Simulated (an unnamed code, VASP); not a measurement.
# Cross-check of TiSe2 between VASP and the unnamed code, part 2 of 2

One calculation is typed for both programs; each brings its own data sets. How far apart do they land? The cell is taken from a series of runs on this material, whose earlier steps may have relaxed, scaled, displaced or heated it; both programs get it as it stands.

VASP 6.6.1 and the unnamed code.

So far: Starting point; the unnamed code: zone-centre phonons, PBEsol.

**3. VASP: zone-centre phonons, PBEsol**

Level of this step: PBEsol, no spin polarisation; plane waves and PAW (Ti_sv, Se) (VASP).

The same cell, functional, mesh and smearing now go to VASP, with its own data sets.

Lines of VASP's logs that name or quote its potential files are left out.

INCAR

```
SYSTEM = TiSe2
PREC = Accurate
ENCUT = 500
EDIFF = 1E-08
NELM = 120
ISMEAR = 1
SIGMA = 0.2
LREAL = .FALSE.
ALGO = Normal
GGA = PS
NBANDS = 18
LASPH = .TRUE.
LORBIT = 11
LWAVE = .FALSE.
LCHARG = .FALSE.
ISIF = 2
IBRION = 8
GGA_COMPAT = .FALSE.
NELMDL = -8
KPAR = 2
```

POSCAR

```
TiSe2
1.0
    3.5700007174      0.0000000000      0.0000000000
   -1.7850003587      3.0917113128      0.0000000000
    0.0000000000      0.0000000000     29.9272000000
Ti Se
1 2
Direct
    0.0000000000      0.0000000000      0.3341441899
    0.3333333333      0.6666666667      0.3844218730
    0.6666666667      0.3333333333      0.2838665068
```

KPOINTS

```
Automatic mesh
0
Gamma
15 15 1
0 0 0
```

The projector-augmented-wave data sets are Ti_sv and Se (PBE family, release 64).

Run with:

```sh
mpirun -np 2 vasp_std
```

Numbers of over 12 decimals in the logs are rounded to 6 here.

Output:

```text
[banner, memory and clock lines left out]
running    2 mpi-ranks, on    1 nodes
 distrk:  each k-point on    1 cores,    2 groups
 distr:  one band on    1 cores,    1 groups

 POSCAR found type information on POSCAR TiSe
 POSCAR found :  2 types and       3 ions
|                                                                             |
|               ----> ADVICE to this user running VASP <----                  |
|                                                                             |
|     You enforced a specific xc type in the INCAR file but a different       |
|     [... a line on the potential file left out ...]
|     I HOPE YOU KNOW WHAT YOU ARE DOING!                                     |
|                                                                             |

 LDA part: xc-table for (Slater+PW92), standard interpolation
 POSCAR, INCAR and KPOINTS ok, starting setup
 FFT: planning ... GRIDC
 FFT: planning ... GRID_SOFT
 FFT: planning ... GRID
 WAVECAR not read
 entering main loop
       N       E                     dE             d eps       ncg     rms          rms(c)
DAV:   1     0.165605113819E+03    0.16561E+03   -0.10196E+04  1188   0.956E+02
DAV:   2     0.207412064603E+01   -0.16353E+03   -0.16009E+03  1272   0.234E+02
DAV:   3    -0.215264511816E+02   -0.23601E+02   -0.23519E+02  1704   0.822E+01
DAV:   4    -0.225679164788E+02   -0.10415E+01   -0.10395E+01  1366   0.168E+01
DAV:   5    -0.226564593669E+02   -0.88543E-01   -0.88516E-01  1522   0.361E+00
DAV:   6    -0.226572653511E+02   -0.80598E-03   -0.80591E-03  1428   0.450E-01
DAV:   7    -0.226572930323E+02   -0.27681E-04   -0.27681E-04  1510   0.673E-02
DAV:   8    -0.226572932445E+02   -0.21221E-06   -0.21179E-06  1400   0.712E-03    0.125E+01
DAV:   9    -0.208114697085E+02    0.18458E+01   -0.32225E+01  1194   0.442E+01    0.115E+01
DAV:  10    -0.199607721769E+02    0.85070E+00   -0.28386E+01  1320   0.362E+01    0.579E+00
DAV:  11    -0.193544682666E+02    0.60630E+00   -0.38589E+00  1060   0.158E+01    0.155E+00
DAV:  12    -0.193425391356E+02    0.11929E-01   -0.13215E-01  1110   0.292E+00    0.912E-01
DAV:  13    -0.193341297548E+02    0.84094E-02   -0.32813E-02  1262   0.127E+00    0.327E-01
DAV:  14    -0.193330327628E+02    0.10970E-02   -0.24857E-03  1310   0.412E-01    0.113E-01
[...]
DAV:  25    -0.193335067770E+02   -0.27367E-05   -0.70761E-08  1164   0.163E-03    0.797E-04
DAV:  26    -0.193335102676E+02   -0.34906E-05   -0.11457E-07  1174   0.987E-04    0.422E-04
DAV:  27    -0.193335112970E+02   -0.10294E-05   -0.20468E-08  1064   0.882E-04    0.907E-05
DAV:  28    -0.193335118626E+02   -0.56555E-06   -0.71283E-09   936   0.428E-04    0.190E-04
DAV:  29    -0.193335119661E+02   -0.10353E-06    0.24409E-10   814   0.202E-04    0.988E-05
DAV:  30    -0.193335120159E+02   -0.49745E-07   -0.55505E-10   738   0.271E-04    0.295E-05
DAV:  31    -0.193335120266E+02   -0.10690E-07    0.99528E-10   638   0.975E-05    0.148E-05
DAV:  32    -0.193335120287E+02   -0.21719E-08    0.10737E-09   600   0.304E-05
   1 F= -.19333512E+02 E0= -.19334205E+02  d E =0.207758E-02
 Linear response reoptimize wavefunctions to high precision
DAV:   1    -0.193335120303E+02   -0.16098E-08    0.10861E-09   724   0.135E-05
DAV:   2    -0.193335120304E+02   -0.27285E-10    0.10979E-09   646   0.547E-06
DAV:   3    -0.193335120303E+02    0.10004E-09    0.11008E-09   616   0.293E-06
 Linear response DOF=           4
 Linear response progress:
  Degree of freedom:   1/  4
       N       E                     dE             d eps       ncg     rms          rms(c)
RMM:   1    -0.714621353846E+00   -0.71462E+00    0.14050E+01  2317   0.133E+02
RMM:   2    -0.686902917139E+00    0.27718E-01   -0.33828E-01  3959   0.463E+00    0.232E-01
RMM:   3    -0.683967668330E+00    0.29352E-02   -0.23669E-02  4554   0.102E+00    0.119E-01
RMM:   4    -0.683853137317E+00    0.11453E-03   -0.15110E-02  5366   0.486E-01    0.341E-02
RMM:   5    -0.685086604070E+00   -0.12335E-02   -0.10975E-03  5543   0.174E-01    0.162E-02
RMM:   6    -0.685706885045E+00   -0.62028E-03   -0.37704E-04  5508   0.823E-02    0.658E-03
RMM:   7    -0.685744403990E+00   -0.37519E-04   -0.73949E-05  5617   0.388E-02    0.237E-03
RMM:   8    -0.685775680044E+00   -0.31276E-04   -0.36171E-05  5915   0.210E-02    0.885E-04
RMM:   9    -0.685798879933E+00   -0.23200E-04   -0.22765E-05  6052   0.119E-02    0.286E-04
RMM:  10    -0.685802929184E+00   -0.40493E-05   -0.17876E-05  6127   0.748E-03    0.124E-04
RMM:  11    -0.685805466259E+00   -0.25371E-05   -0.13122E-05  6038   0.510E-03    0.746E-05
RMM:  12    -0.685807121201E+00   -0.16549E-05   -0.13957E-05  6145   0.384E-03    0.465E-05
RMM:  13    -0.685808219620E+00   -0.10984E-05   -0.80367E-06  6103   0.300E-03    0.402E-05
RMM:  14    -0.685808865638E+00   -0.64602E-06   -0.52915E-06  6218   0.246E-03    0.454E-05
[...]
RMM:  18    -0.685809460384E+00   -0.11223E-06   -0.28615E-06  6182   0.148E-03    0.465E-05
RMM:  19    -0.685809695755E+00   -0.23537E-06   -0.24526E-06  5860   0.134E-03    0.518E-05
RMM:  20    -0.685809749854E+00   -0.54099E-07   -0.21790E-06  6165   0.122E-03    0.606E-05
RMM:  21    -0.685809811774E+00   -0.61920E-07   -0.18501E-06  6004   0.112E-03    0.680E-05
RMM:  22    -0.685809853192E+00   -0.41417E-07   -0.17122E-06  5856   0.104E-03    0.744E-05
RMM:  23    -0.685809847869E+00    0.53225E-08   -0.14319E-06  5375   0.965E-04    0.830E-05
RMM:  24    -0.685809897111E+00   -0.49241E-07   -0.13344E-06  5656   0.897E-04    0.884E-05
RMM:  25    -0.685810005663E+00   -0.10855E-06   -0.11366E-06  6142   0.852E-04    0.816E-05
 first order change of Fermi-energy   0.12656E-02
 force on displaced ion       1 direction 1 :  -2.302   0.000   0.000
 Linear response progress:
  Degree of freedom:   2/  4
       N       E                     dE             d eps       ncg     rms          rms(c)
RMM:   1    -0.807480156760E+00   -0.80748E+00    0.19263E+01   978   0.137E+02
RMM:   2    -0.780290553800E+00    0.27190E-01   -0.26965E-01  1589   0.395E+00    0.252E-01
RMM:   3    -0.776814142417E+00    0.34764E-02   -0.26628E-02  1841   0.984E-01    0.133E-01
RMM:   4    -0.776906955849E+00   -0.92813E-04   -0.18007E-02  2021   0.449E-01    0.482E-02
RMM:   5    -0.777775223955E+00   -0.86827E-03   -0.13475E-03  2292   0.165E-01    0.316E-02
RMM:   6    -0.778750003158E+00   -0.97478E-03   -0.38911E-04  1992   0.822E-02    0.749E-03
RMM:   7    -0.778884108092E+00   -0.13410E-03   -0.13137E-04  2199   0.420E-02    0.375E-03
RMM:   8    -0.778864204793E+00    0.19903E-04   -0.65548E-05  2254   0.234E-02    0.182E-03
RMM:   9    -0.778833468480E+00    0.30736E-04   -0.41398E-05  2250   0.156E-02    0.140E-03
RMM:  10    -0.778879422759E+00   -0.45954E-04   -0.32784E-05  2199   0.112E-02    0.363E-04
RMM:  11    -0.778895032877E+00   -0.15610E-04   -0.24520E-05  2219   0.864E-03    0.394E-04
RMM:  12    -0.778884884488E+00    0.10148E-04   -0.20765E-05  2342   0.688E-03    0.137E-04
RMM:  13    -0.778886640180E+00   -0.17557E-05   -0.12629E-05  2224   0.583E-03    0.102E-04
RMM:  14    -0.778883456332E+00    0.31838E-05   -0.79618E-06  2311   0.497E-03    0.100E-04
RMM:  15    -0.778885862997E+00   -0.24067E-05   -0.54550E-06  2242   0.430E-03    0.585E-05
RMM:  16    -0.778885425261E+00    0.43774E-06   -0.31538E-06  2221   0.374E-03    0.246E-05
RMM:  17    -0.778885103878E+00    0.32138E-06   -0.17892E-06  2443   0.318E-03    0.803E-05
RMM:  18    -0.778885298192E+00   -0.19431E-06   -0.21920E-06  2330   0.278E-03    0.117E-04
RMM:  19    -0.778885432628E+00   -0.13444E-06   -0.11454E-06  2411   0.244E-03    0.198E-04
RMM:  20    -0.778885515155E+00   -0.82527E-07   -0.64473E-06  2322   0.218E-03    0.223E-04
RMM:  21    -0.778885583616E+00   -0.68460E-07   -0.51190E-06  2261   0.198E-03    0.235E-04
RMM:  22    -0.778885603716E+00   -0.20100E-07   -0.16299E-06  2379   0.179E-03    0.265E-04
RMM:  23    -0.778885470238E+00    0.13348E-06   -0.95294E-07  2274   0.166E-03    0.271E-04
RMM:  24    -0.778885404918E+00    0.65321E-07   -0.53141E-06  2420   0.153E-03    0.251E-04
 first order change of Fermi-energy   0.10738E-02
 force on displaced ion       1 direction 3 :   0.000  -0.000 -11.100
 Linear response progress:
  Degree of freedom:   3/  4
       N       E                     dE             d eps       ncg     rms          rms(c)
RMM:   1    -0.817223922532E-01   -0.81722E-01   -0.89126E-03 10050   0.149E+00
RMM:   2    -0.763522335948E-01    0.53702E-02   -0.52787E-03  7921   0.390E-01    0.763E-02
RMM:   3    -0.766804211965E-01   -0.32819E-03   -0.13047E-03  9310   0.143E-01    0.445E-02
RMM:   4    -0.771004080817E-01   -0.41999E-03   -0.32081E-04  9266   0.832E-02    0.856E-03
RMM:   5    -0.770791116900E-01    0.21296E-04   -0.98446E-05 10068   0.375E-02    0.522E-03
RMM:   6    -0.770843109495E-01   -0.51993E-05   -0.19159E-05 10029   0.168E-02    0.270E-03
RMM:   7    -0.770907353975E-01   -0.64244E-05   -0.26841E-06  9712   0.914E-03    0.250E-03
RMM:   8    -0.770941565826E-01   -0.34212E-05   -0.33573E-06  9630   0.520E-03    0.887E-04
RMM:   9    -0.770958509759E-01   -0.16944E-05    0.17837E-06 10749   0.266E-03    0.284E-04
RMM:  10    -0.770963900697E-01   -0.53909E-06    0.84673E-07 10909   0.127E-03    0.133E-04
RMM:  11    -0.770966873906E-01   -0.29732E-06    0.48825E-07 10944   0.675E-04    0.344E-05
RMM:  12    -0.770966037389E-01    0.83652E-07    0.13137E-07 10924   0.369E-04    0.204E-05
RMM:  13    -0.770965895989E-01    0.14140E-07   -0.62409E-08 10878   0.212E-04    0.805E-06
RMM:  14    -0.770965936354E-01   -0.40365E-08   -0.64338E-08 11028   0.123E-04    0.776E-06
 first order change of Fermi-energy   0.40898E-03
 force on displaced ion       2 direction 1 :  -3.331   0.001   0.002
 Linear response progress:
  Degree of freedom:   4/  4
       N       E                     dE             d eps       ncg     rms          rms(c)
RMM:   1    -0.127659217510E+00   -0.12766E+00    0.54173E-04  2393   0.156E+00
RMM:   2    -0.121201949565E+00    0.64573E-02   -0.49270E-03  1966   0.380E-01    0.117E-01
RMM:   3    -0.121402379542E+00   -0.20043E-03   -0.93989E-04  1942   0.198E-01    0.113E-01
RMM:   4    -0.121393577918E+00    0.88016E-05   -0.43640E-04  2004   0.145E-01    0.534E-02
RMM:   5    -0.121519652155E+00   -0.12607E-03   -0.16560E-04  2251   0.662E-02    0.149E-02
RMM:   6    -0.121520335222E+00   -0.68307E-06   -0.47034E-05  2442   0.332E-02    0.107E-02
RMM:   7    -0.121500029979E+00    0.20305E-04   -0.10221E-05  2222   0.179E-02    0.322E-03
RMM:   8    -0.121501238362E+00   -0.12084E-05   -0.70339E-06  2446   0.881E-03    0.143E-03
RMM:   9    -0.121502246107E+00   -0.10077E-05    0.13656E-07  2420   0.396E-03    0.118E-03
RMM:  10    -0.121502420505E+00   -0.17440E-06    0.33555E-07  2235   0.333E-03    0.925E-04
RMM:  11    -0.121502605195E+00   -0.18469E-06    0.57900E-07  2361   0.189E-03    0.215E-04
RMM:  12    -0.121502235528E+00    0.36967E-06    0.88726E-08  2395   0.992E-04    0.747E-05
RMM:  13    -0.121502149668E+00    0.85861E-07   -0.85711E-07  2470   0.546E-04    0.740E-05
RMM:  14    -0.121502158144E+00   -0.84764E-08   -0.71276E-08  2498   0.278E-04    0.370E-05
 first order change of Fermi-energy  -0.17607E+00
 force on displaced ion       2 direction 3 :  -0.000  -0.000  -7.871
 Linear response finished
```

OUTCAR, selected parts (step 3):

```text
ion  position               nearest neighbor table
   1  0.000  0.000  0.334-   2 2.55   3 2.55   3 2.55   2 2.55   3 2.55   2 2.55
   2  0.333  0.667  0.384-   1 2.55   1 2.55   1 2.55
   3  0.667  0.333  0.284-   1 2.55   1 2.55   1 2.55

  LATTYP: Found a hexagonal cell.
 ALAT       =     3.5700007174
 C/A-ratio  =     8.3829675031

 Subroutine GETGRP returns: Found 12 space group operations
 (whereof  6 operations were pure point group operations)

The static configuration has the point symmetry C_3v.
 The point group associated with its full space group is D_3d.

 Found     27 irreducible k-points:

   k-points           NKPTS =     27   k-points in BZ     NKDIM =     27   number of bands    NBANDS=     18

   dimension x,y,z NGX =    28 NGY =   28 NGZ =  224
   dimension x,y,z NGXF=    56 NGYF=   56 NGZF=  448

   ENCUT  =  500.0 eV  36.75 Ry    6.06 a.u.   6.51  6.51 54.56*2*pi/ulx,y,z

   NELECT =      24.0000    total number of electrons

 k-points in reciprocal lattice and weights: Automatic mesh
   0.00000000  0.00000000  0.00000000       0.004
   0.06666667  0.00000000  0.00000000       0.027
   0.13333333  0.00000000  0.00000000       0.027
   0.20000000 -0.00000000  0.00000000       0.027
   0.26666667  0.00000000  0.00000000       0.027
   0.33333333  0.00000000  0.00000000       0.027
   0.40000000  0.00000000  0.00000000       0.027
   0.46666667  0.00000000  0.00000000       0.027
   0.06666667  0.06666667  0.00000000       0.027
[...]
0.33333333  0.26666667  0.00000000       0.053
   0.33333333  0.33333333  0.00000000       0.009

 average (electrostatic) potential at core
       1 -84.9540       2 -61.1530       3 -61.1530

  Total       -1.3800103     -1.3800103      0.0643025      0.0000000     -0.0000000      0.0000000
  in kB       -6.6935974     -6.6935974      0.3118925      0.0000000     -0.0000000      0.0000000
  external PRESSURE =      -4.3584341 kB  Pullay stress =       0.0000000 kB

  energy-cutoff  :      500.00
  volume of cell :      330.32
      direct lattice vectors                 reciprocal lattice vectors
     3.570000717  0.000000000  0.000000000     0.280111989  0.161722732  0.000000000
    -1.785000359  3.091711313  0.000000000     0.000000000  0.323445464  0.000000000
     0.000000000  0.000000000 29.927200000     0.000000000  0.000000000  0.033414419

 POSITION                                       TOTAL-FORCE (eV/Angst)
 -----------------------------------------------------------------------------------
      0.00000      0.00000     10.00000         0.000000      0.000000     -0.000000
     -0.00000      2.06114     11.50467         0.000000      0.000000      0.025645
      1.78500      1.03057      8.49533        -0.000000      0.000000     -0.025645
 -----------------------------------------------------------------------------------
    total drift:                               -0.000000     -0.000000      0.000081

 Eigenvectors and eigenvalues of the dynamical matrix
 ----------------------------------------------------

   1 f  =    8.594675 THz    54.001934 2PiTHz  286.687488 cm-1    35.544702 meV
             X         Y         Z           dx          dy          dz
      0.000000  0.000000 10.000000     0.000000   -0.000000   -0.875804
     -0.000000  2.061141 11.504670     0.000000   -0.000000    0.341297
      1.785000  1.030570  8.495330    -0.000000    0.000000    0.341297

   2 f  =    5.613792 THz    35.272497 2PiTHz  187.255952 cm-1    23.216769 meV
             X         Y         Z           dx          dy          dz
      0.000000  0.000000 10.000000     0.000000   -0.000000   -0.000000
     -0.000000  2.061141 11.504670     0.000000   -0.000000    0.707107
      1.785000  1.030570  8.495330    -0.000000   -0.000000   -0.707107

   3 f  =    4.131058 THz    25.956203 2PiTHz  137.797263 cm-1    17.084676 meV
             X         Y         Z           dx          dy          dz
      0.000000  0.000000 10.000000     0.000000    0.000000   -0.000000
     -0.000000  2.061141 11.504670    -0.000015   -0.707107   -0.000000
      1.785000  1.030570  8.495330     0.000015    0.707107   -0.000000

   4 f  =    4.131058 THz    25.956203 2PiTHz  137.797263 cm-1    17.084676 meV
             X         Y         Z           dx          dy          dz
      0.000000  0.000000 10.000000     0.000000    0.000000   -0.000000
     -0.000000  2.061141 11.504670    -0.707107    0.000015   -0.000000
      1.785000  1.030570  8.495330     0.707107   -0.000015   -0.000000

   5 f  =    3.912415 THz    24.582428 2PiTHz  130.504112 cm-1    16.180440 meV
             X         Y         Z           dx          dy          dz
      0.000000  0.000000 10.000000    -0.000081   -0.876205    0.000000
     -0.000000  2.061141 11.504670     0.000031    0.340783   -0.000000
      1.785000  1.030570  8.495330     0.000031    0.340783   -0.000000

   6 f  =    3.912415 THz    24.582428 2PiTHz  130.504112 cm-1    16.180440 meV
             X         Y         Z           dx          dy          dz
      0.000000  0.000000 10.000000     0.876205   -0.000081    0.000000
     -0.000000  2.061141 11.504670    -0.340783    0.000031    0.000000
      1.785000  1.030570  8.495330    -0.340783    0.000031    0.000000

   7 f/i=    0.001794 THz     0.011273 2PiTHz    0.059845 cm-1     0.007420 meV
             X         Y         Z           dx          dy          dz
      0.000000  0.000000 10.000000    -0.384750    0.290230   -0.000000
     -0.000000  2.061141 11.504670    -0.494625    0.373113   -0.000000
      1.785000  1.030570  8.495330    -0.494625    0.373113   -0.000000

   8 f/i=    0.001794 THz     0.011273 2PiTHz    0.059845 cm-1     0.007420 meV
             X         Y         Z           dx          dy          dz
      0.000000  0.000000 10.000000    -0.290230   -0.384750    0.000000
     -0.000000  2.061141 11.504670    -0.373113   -0.494625    0.000000
      1.785000  1.030570  8.495330    -0.373113   -0.494625    0.000000

   9 f/i=    0.003201 THz     0.020112 2PiTHz    0.106771 cm-1     0.013238 meV
             X         Y         Z           dx          dy          dz
      0.000000  0.000000 10.000000    -0.000000   -0.000000   -0.482667
     -0.000000  2.061141 11.504670    -0.000000   -0.000000   -0.619287
      1.785000  1.030570  8.495330    -0.000000   -0.000000   -0.619287

 ELASTIC MODULI CONTR FROM IONIC RELAXATION (kBar)
 Direction    XX          YY          ZZ          XY          YZ          ZX
 --------------------------------------------------------------------------------
 XX         -73.4886    -54.5499   -119.1960     -0.0000     34.7485      0.0000
 YY         -54.5499    -73.4886   -119.1960     -0.0000    -34.7485      0.0000
 ZZ        -119.1960   -119.1960   -221.9286     -0.0000     -0.0000      0.0000
 XY          -0.0000     -0.0000     -0.0000     -9.4694     -0.0000     31.3482
 YZ          34.7485    -34.7485     -0.0000     -0.0000   -127.5117      0.0000
 ZX           0.0000      0.0000      0.0000     31.3482      0.0000   -103.7778
 --------------------------------------------------------------------------------
```

This run has no spin polarisation, so a moment on Ti, if there is one, isn't seen.

**4. Differences**

Known differences besides the potentials themselves: the unnamed code cuts the interaction across the vacuum, VASP repeats the sheet without a dipole correction; the data sets hold 44 valence electrons in the unnamed code (on its PAW soft_1 files) and 24 in VASP; the cutoff is 420 eV in the unnamed code and 500 eV in VASP; the unnamed code makes its cores anew for this functional, VASP keeps those of its PBE data sets. Total energies have different zeros and are not compared.

Both answers:

```
                  quantity  unnamed  VASP  difference
optical mode 1 to 2 (cm⁻¹)   130.6  130.5     +0.10 %
optical mode 3 to 4 (cm⁻¹)   137.2  137.8     -0.43 %
     optical mode 5 (cm⁻¹)   187.1  187.3     -0.10 %
     optical mode 6 (cm⁻¹)   286.1  286.7     -0.21 %
```

Modes are paired by rising frequency, not by their patterns, so a pair may set unlike modes beside each other; they are those without the splitting of longitudinal modes. Where the cell holds vacuum, a pressure given here is an average over it and none of the material.

**5. Results**

| Item | Value |
| --- | --- |
| r.m.s. difference of the optical zone-centre modes, each program's sorted by frequency (zone-centre phonons, PBEsol) | 0.44 cm⁻¹ |

**Reading.** The r.m.s. difference of the optical zone-centre modes, each program's sorted by frequency is 0.44 cm⁻¹ (zone-centre phonons, PBEsol). The data sets hold unlike numbers of valence electrons (44 in the unnamed code and 24 in VASP), so part of the differences may come from the potentials. How closely two codes agree says nothing of how well the functional describes the real material.

[Lines on the potential files, build, host, timing and source positions are cut from VASP's logs without a mark.]

[Logs are printed without paths, hosts, clocks, repeated set-up lines and the standing remarks that a program may print on its own settings, such as how far it seeks lower states.]

[Hosts, paths, dates, database ids (printed as entryN), source tags and the programs' standing remarks are cut or masked in the printed files.]

[VASP runs that did not converge can be left out without a line of their own.]
